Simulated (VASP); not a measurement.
Computed with modified Becke-Johnson potential (mBJ), VASP's PBE PAW potentials (set 64) (plane waves; VASP 6.6.1).

A VASP calculation is set up with these files.

KPOINTS:
```
Regular mesh
0
Gamma
4 5 5
```

File KPOINTS_OPT:
```
k-points along high-symmetry lines
15
Line-mode
Reciprocal
  0.000000   0.000000   0.000000 ! GAMMA
  0.500000   0.500000   0.000000 ! S

  0.000000   0.000000   0.000000 ! GAMMA
  0.000000   0.000000   0.500000 ! Z

  0.000000   0.000000   0.000000 ! GAMMA
  0.500000   0.000000   0.000000 ! X

  0.000000   0.000000   0.000000 ! GAMMA
  0.000000   0.500000   0.000000 ! Y

  0.000000   0.000000   0.000000 ! GAMMA
  0.500000   0.000000   0.500000 ! U

  0.000000   0.000000   0.000000 ! GAMMA
  0.000000   0.500000   0.500000 ! T

  0.500000   0.500000   0.000000 ! S
  0.500000   0.500000   0.500000 ! R

  0.000000   0.000000   0.500000 ! Z
  0.500000   0.500000   0.500000 ! R
```

### INCAR
```
SYSTEM = Sn
PREC = Accurate
ENCUT = 400
EDIFF = 1E-6
NELM = 200
ALGO = Normal
LREAL = .FALSE.
LASPH = .TRUE.
ISMEAR = 0
SIGMA = 0.05
METAGGA = MBJ
LMIXTAU = .TRUE.
LMAXMIX = 4
LWAVE = .FALSE.
LCHARG = .FALSE.
LORBIT = 11
ISIF = 0
```

POSCAR:
```
Sn
1
    6.1198382941     0.0000000000     0.0000000000
    0.0000000000     4.5732592382     0.0000000000
    0.0000000000     0.0000000000     4.8046244324
Sn
4
Direct
  0.0055360754   0.0000000000   0.0000000000
  0.2444639246   0.0000000000   0.5000000000
  0.5055360754   0.5000000000   0.5000000000
  0.7444639246   0.5000000000   0.0000000000
```

POTCAR, in this order: Sn_d (PBE.64 set). Program: vasp_std. Read from the step before: WAVECAR.

Output of the run:

### OUTCAR
```
 ion  position               nearest neighbor table
   1  0.006  0.000  0.000-   4 2.79   4 2.79   2 2.81   2 2.81
   2  0.244  0.000  0.500-   3 2.79   3 2.79   1 2.81   1 2.81
   3  0.506  0.500  0.500-   2 2.79   2 2.79   4 2.81   4 2.81
   4  0.744  0.500  0.000-   1 2.79   1 2.79   3 2.81   3 2.81
  LATTYP: Found a simple orthorhombic cell.
 ALAT       =     4.5732592382
 B/A-ratio  =     1.0505908767
 C/A-ratio  =     1.3381787420
 Subroutine PRICEL returns following result:
  LATTYP: Found a body centered orthorhombic cell.
 ALAT       =     4.5732592382
 B/A-ratio  =     1.0505908767
 C/A-ratio  =     1.3381787420
 Subroutine GETGRP returns: Found  8 space group operations
The static configuration has the point symmetry C_2v.
 The point group associated with its full space group is D_2h.
The dynamic configuration has the point symmetry C_2v.
 Subroutine INISYM returns: Found  8 space group operations
 Subroutine IBZKPT returns following result:
 Found     27 irreducible k-points:

 Following reciprocal coordinates:
            Coordinates               Weight
  0.000000  0.000000  0.000000      1.000000
  0.250000  0.000000  0.000000      2.000000
  0.500000  0.000000  0.000000      1.000000
  0.000000  0.200000  0.000000      2.000000
  0.250000  0.200000  0.000000      4.000000
  0.500000  0.200000  0.000000      2.000000
  0.000000  0.400000  0.000000      2.000000
  0.250000  0.400000  0.000000      4.000000
  0.500000  0.400000  0.000000      2.000000
  0.000000  0.000000  0.200000      2.000000
  0.250000  0.000000  0.200000      4.000000
  0.500000  0.000000  0.200000      2.000000
  0.000000  0.200000  0.200000      4.000000
  0.250000  0.200000  0.200000      8.000000
  0.500000  0.200000  0.200000      4.000000
  0.000000  0.400000  0.200000      4.000000
...
```

### OSZICAR
```
       N       E                     dE             d eps       ncg     rms          rms(c)
DAV:   1     0.117542413593E+04    0.11754E+04   -0.25474E+00  2402   0.144E+01    0.134E+00
DAV:   2     0.117524320041E+04   -0.18094E+00   -0.15129E+00  1784   0.845E+00    0.193E+00
DAV:   3     0.117531559849E+04    0.72398E-01   -0.10190E-01  2887   0.164E+00    0.193E+00
DAV:   4     0.117550622815E+04    0.19063E+00   -0.44599E-02  2037   0.172E+00    0.158E+00
DAV:   5     0.117617647593E+04    0.67025E+00   -0.37439E-02  1826   0.120E+00    0.446E-01
DAV:   6     0.117646373037E+04    0.28725E+00   -0.53143E-02  1797   0.211E+00    0.316E-01
DAV:   7     0.117652626913E+04    0.62539E-01   -0.95723E-03  2095   0.575E-01    0.460E-01
DAV:   8     0.117655872324E+04    0.32454E-01   -0.29874E-03  2015   0.248E-01    0.423E-01
DAV:   9     0.117649375677E+04   -0.64966E-01   -0.22141E-02  2170   0.142E+00    0.886E-02
DAV:  10     0.117655666460E+04    0.62908E-01   -0.22011E-03  1900   0.364E-01    0.134E-01
DAV:  11     0.117654577282E+04   -0.10892E-01   -0.36962E-04  2586   0.222E-01    0.975E-02
DAV:  12     0.117654502058E+04   -0.75224E-03   -0.25943E-05  1945   0.460E-02    0.103E-01
DAV:  13     0.117649501662E+04   -0.50004E-01   -0.74484E-04  2244   0.329E-01    0.940E-02
DAV:  14     0.117655672582E+04    0.61709E-01   -0.44009E-04  1820   0.130E-01    0.713E-02
DAV:  15     0.117655083332E+04   -0.58925E-02   -0.40088E-04  2277   0.197E-01    0.400E-02
DAV:  16     0.117653977972E+04   -0.11054E-01   -0.15859E-04  2344   0.128E-01    0.117E-02
DAV:  17     0.117653311484E+04   -0.66649E-02   -0.10008E-05  1775   0.291E-02    0.909E-03
DAV:  18     0.117652900710E+04   -0.41077E-02   -0.90517E-06  1493   0.212E-02    0.415E-03
DAV:  19     0.117652827069E+04   -0.73642E-03   -0.35564E-06  1497   0.134E-02    0.327E-03
DAV:  20     0.117652773889E+04   -0.53180E-03   -0.18139E-06  1413   0.642E-03    0.253E-03
DAV:  21     0.117652748188E+04   -0.25701E-03   -0.53792E-07   935   0.556E-03    0.215E-03
DAV:  22     0.117652625383E+04   -0.12280E-02   -0.59314E-07  1058   0.568E-03    0.359E-04
DAV:  23     0.117652607916E+04   -0.17467E-03   -0.30111E-07   925   0.350E-03    0.197E-04
DAV:  24     0.117652604524E+04   -0.33920E-04   -0.48339E-08   924   0.138E-03    0.208E-04
DAV:  25     0.117652607931E+04    0.34064E-04   -0.19650E-08   924   0.105E-03    0.283E-04
DAV:  26     0.117652610776E+04    0.28452E-04   -0.11800E-08   924   0.645E-04    0.350E-04
DAV:  27     0.117652617694E+04    0.69185E-04   -0.90594E-09   924   0.908E-04    0.427E-04
DAV:  28     0.117652609212E+04   -0.84826E-04   -0.57701E-09   924   0.549E-04    0.187E-04
DAV:  29     0.117652606260E+04   -0.29513E-04   -0.33107E-09   924   0.325E-04    0.121E-04
DAV:  30     0.117652607296E+04    0.10357E-04   -0.18624E-09   924   0.287E-04    0.121E-04
DAV:  31     0.117652608962E+04    0.16656E-04   -0.12965E-09   924   0.247E-04    0.162E-04
DAV:  32     0.117652606265E+04   -0.26967E-04   -0.12695E-09   924   0.387E-04    0.795E-05
DAV:  33     0.117652605397E+04   -0.86838E-05   -0.44026E-10   916   0.195E-04    0.629E-05
DAV:  34     0.117652604628E+04   -0.76902E-05   -0.16372E-10   898   0.986E-05    0.587E-05
DAV:  35     0.117652602017E+04   -0.26102E-04   -0.24217E-10   897   0.164E-04    0.731E-05
DAV:  36     0.117652602123E+04    0.10552E-05   -0.11655E-10   897   0.634E-05    0.536E-05
DAV:  37     0.117652601596E+04   -0.52680E-05   -0.51068E-11   897   0.533E-05    0.505E-05
DAV:  38     0.117652602219E+04    0.62319E-05   -0.95428E-11   897   0.722E-05    0.298E-05
DAV:  39     0.117652602015E+04   -0.20445E-05   -0.46844E-11   897   0.506E-05    0.182E-05
DAV:  40     0.117652601998E+04   -0.17365E-06   -0.38238E-11   897   0.332E-05
   1 F= 0.11765260E+04 E0= 0.11765260E+04  d E =-.378899E-05
       N       E                     dE             ncg
       N       E                     dE             ncg
       N       E                     dE             ncg
       N       E                     dE             ncg
       N       E                     dE             ncg
```

File OUTCAR:
```
------------------------ aborting loop because EDIFF is reached ----------------------------------------
  volume of cell :      134.47
      direct lattice vectors                 reciprocal lattice vectors
     6.119838294  0.000000000  0.000000000     0.163403010  0.000000000  0.000000000
     0.000000000  4.573259238  0.000000000     0.000000000  0.218662435  0.000000000
     0.000000000  0.000000000  4.804624432     0.000000000  0.000000000  0.208132813
 POSITION                                       TOTAL-FORCE (eV/Angst)
 -----------------------------------------------------------------------------------
      0.03388      0.00000      0.00000        -0.271352      0.000000      0.000000
      1.49608      0.00000      2.40231         0.271352      0.000000     -0.000000
      3.09380      2.28663      2.40231        -0.271352     -0.000000      0.000000
      4.55600      2.28663      0.00000         0.271352      0.000000     -0.000000
 -----------------------------------------------------------------------------------
    total drift:                                0.000000      0.000000      0.000000
  FREE ENERGIE OF THE ION-ELECTRON SYSTEM (eV)
  ---------------------------------------------------
  free  energy   TOTEN  =      1176.5260199752 eV

  energy  without entropy=     1176.5260237642  energy(sigma->0) =     1176.52602187

     CMBJ =    1.0000

     CMBJA=   -0.0120

     CMBJB=    1.0230

     CMBJE=    0.5000

    CMBJ =    1.1948

 total charge

# of ion       s       p       d       tot
------------------------------------------
    1        1.032   1.261   9.970  12.263
    2        1.032   1.261   9.970  12.263
    3        1.032   1.261   9.970  12.263
    4        1.032   1.261   9.970  12.263
--------------------------------------------------
tot          4.129   5.043  39.881  49.053
```
(Selected blocks of OUTCAR.)

### OUTCAR
```
 val. band max:        5.8876071415   @ k =   0.0000   0.0000   0.0000

 cond. band min:       6.1259274812   @ k =   0.5000   0.4000   0.0000


 Fermi energy:         6.0000135741

 k-point     1 :       0.0000    0.0000    0.0000
  band No.  band energies     occupation
      1     -16.4538      2.00000
      2     -16.4282      2.00000
      3     -16.4213      2.00000
      4     -16.4134      2.00000
      5     -16.3630      2.00000
      6     -16.3121      2.00000
      7     -16.3111      2.00000
      8     -16.2930      2.00000
      9     -16.2757      2.00000
     10     -16.1452      2.00000
     11     -16.1422      2.00000
     12     -16.1408      2.00000
     13     -16.0913      2.00000
     14     -16.0799      2.00000
     15     -16.0236      2.00000
     16     -16.0217      2.00000
     17     -16.0022      2.00000
     18     -16.0009      2.00000
     19     -15.9798      2.00000
     20     -15.9672      2.00000
     21      -4.8073      2.00000
     22      -1.5387      2.00000
     23      -1.4028      2.00000
     24       2.8134      2.00000
     25       3.2845      2.00000
     26       5.4637      2.00000
     27       5.5548      2.00000
     28       5.8876      1.99852
     29       6.1775      0.00000
     30       6.2516      0.00000
     31       6.9505      0.00000
     32       7.9560      0.00000
     33       8.1005      0.00000

 k-point     2 :       0.2500    0.0000    0.0000
  band No.  band energies     occupation
      1     -16.4493      2.00000
      2     -16.4264      2.00000
      3     -16.4208      2.00000
      4     -16.4071      2.00000
      5     -16.3717      2.00000
      6     -16.3501      2.00000
      7     -16.2990      2.00000
      8     -16.2946      2.00000
      9     -16.2108      2.00000
     10     -16.2070      2.00000
     11     -16.1839      2.00000
     12     -16.0799      2.00000
     13     -16.0672      2.00000
     14     -16.0579      2.00000
     15     -16.0514      2.00000
...
```

mBJ is a potential without an energy functional, so only the levels count. Unless said otherwise, spin-orbit coupling is left out, though it shifts the bands of the heavy elements here.

The compound is Sn in the diamond structure, grey tin, stable below 13 °C. This periodic cell models a strained (110) film and is orthorhombic (Imma), with edges of 6.120, 4.573 and 4.805 Å against 6.489, 4.588 and 4.588 Å for the cubic crystal. The band edges printed above are those of the 4×5×5 mesh alone; with the k-points along the high-symmetry lines included, there is no gap and the cell is a metal.
